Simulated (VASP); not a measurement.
All values below come from r2SCAN meta-GGA, VASP's PBE PAW potentials (set 64) (plane waves; VASP).

VASP ran on this input.

**POSCAR**
```
Pt
1
   -1.5707987580     1.5707987580     1.5707987580
    1.5707987580    -1.5707987580     1.5707987580
    1.5707987580     1.5707987580    -1.5707987580
Pt
1
Direct
  0.0000000000   0.0000000000   0.0000000000
```

**INCAR**
```
SYSTEM = Pt
PREC = Accurate
ENCUT = 400
EDIFF = 1E-7
NELM = 100
ALGO = Normal
LREAL = .FALSE.
LASPH = .TRUE.
ISMEAR = -5
METAGGA = R2SCAN
LMIXTAU = .TRUE.
LMAXMIX = 6
LWAVE = .FALSE.
LCHARG = .FALSE.
LORBIT = 11
NEDOS = 601
ISIF = 2
```

KPOINTS:
```
K-points
0
G
18 18 18
0 0 0
```

File KPOINTS_OPT:
```
k-points along high-symmetry lines
10
Line-mode
Reciprocal
  0.000000   0.000000   0.000000 ! GAMMA
  0.500000  -0.500000   0.500000 ! H

  0.500000  -0.500000   0.500000 ! H
  0.000000   0.000000   0.500000 ! N

  0.000000   0.000000   0.500000 ! N
  0.000000   0.000000   0.000000 ! GAMMA

  0.000000   0.000000   0.000000 ! GAMMA
  0.250000   0.250000   0.250000 ! P

  0.250000   0.250000   0.250000 ! P
  0.500000  -0.500000   0.500000 ! H

  0.250000   0.250000   0.250000 ! P
  0.000000   0.000000   0.500000 ! N
```

POTCAR, in this order: Pt (PBE.64 set). Program: vasp_std.

The resulting files:

**OSZICAR**
```
       N       E                     dE             d eps       ncg     rms          rms(c)
DAV:   1    -0.218587685363E+02   -0.21859E+02   -0.48172E+03  3998   0.839E+02
DAV:   2    -0.544093321783E+02   -0.32551E+02   -0.31425E+02  3712   0.163E+02
DAV:   3    -0.546838882053E+02   -0.27456E+00   -0.27420E+00  3917   0.150E+01
DAV:   4    -0.546850260273E+02   -0.11378E-02   -0.11374E-02  3777   0.106E+00
DAV:   5    -0.546850360587E+02   -0.10031E-04   -0.10029E-04  3859   0.961E-02    0.120E+01
DAV:   6    -0.509687352303E+02    0.37163E+01   -0.36719E+00  3540   0.161E+01    0.589E+00
DAV:   7    -0.512794256396E+02   -0.31069E+00   -0.60828E-01  3520   0.438E+00    0.431E+00
DAV:   8    -0.513754536912E+02   -0.96028E-01   -0.36102E-01  3547   0.376E+00    0.103E+00
DAV:   9    -0.514053601387E+02   -0.29906E-01   -0.48720E-02  3559   0.150E+00    0.190E-01
DAV:  10    -0.514094181405E+02   -0.40580E-02   -0.29746E-03  3565   0.383E-01    0.275E-02
DAV:  11    -0.514086504085E+02    0.76773E-03   -0.84017E-04  3671   0.207E-01    0.999E-02
DAV:  12    -0.514094868920E+02   -0.83648E-03   -0.61222E-04  3551   0.150E-01    0.640E-03
DAV:  13    -0.514095017380E+02   -0.14846E-04   -0.26849E-05  3675   0.411E-02    0.505E-03
DAV:  14    -0.514095015308E+02    0.20723E-06   -0.66829E-07  3710   0.813E-03    0.217E-03
DAV:  15    -0.514095018750E+02   -0.34417E-06   -0.54264E-07  3541   0.542E-03    0.759E-04
DAV:  16    -0.514095017481E+02    0.12689E-06   -0.11347E-07  1863   0.276E-03    0.232E-04
DAV:  17    -0.514095018091E+02   -0.61016E-07   -0.60947E-09  1768   0.759E-04
   1 F= -.51409502E+02 E0= -.51409502E+02  d E =0.000000E+00
       N       E                     dE             ncg
```

File OUTCAR:
```
------------------------ aborting loop because EDIFF is reached ----------------------------------------
  FORCE on cell =-STRESS in cart. coord.  units (eV):
  Direction    XX          YY          ZZ          XY          YZ          ZX
  --------------------------------------------------------------------------------------
  Total        0.0000009      0.0000009      0.0000009      0.0000000      0.0000000     -0.0000000
  in kB        0.0000891      0.0000891      0.0000891      0.0000000      0.0000000     -0.0000000
  external PRESSURE =       0.0000891 kB  Pullay stress =       0.0000000 kB
  volume of cell :       15.50
      direct lattice vectors                 reciprocal lattice vectors
    -1.570798758  1.570798758  1.570798758     0.000000000  0.318309394  0.318309394
     1.570798758 -1.570798758  1.570798758     0.318309394  0.000000000  0.318309394
     1.570798758  1.570798758 -1.570798758     0.318309394  0.318309394  0.000000000
 POSITION                                       TOTAL-FORCE (eV/Angst)
 -----------------------------------------------------------------------------------
      0.00000      0.00000      0.00000         0.000000      0.000000      0.000000
 -----------------------------------------------------------------------------------
    total drift:                                0.000000     -0.000000      0.000000
  FREE ENERGIE OF THE ION-ELECTRON SYSTEM (eV)
  ---------------------------------------------------
  free  energy   TOTEN  =       -51.4095018091 eV

  energy  without entropy=      -51.4095018091  energy(sigma->0) =      -51.40950181

 total charge

# of ion       s       p       d       tot
------------------------------------------
    1        0.631   0.542   8.074   9.247
```
(Selected blocks of OUTCAR.)

For a metal the tetrahedron method with Blöchl corrections gives inexact stress and forces.

The structure comes from a computed database's Pt entry (Im-3m). It is a hypothetical bcc phase: real platinum is fcc. It was relaxed first.
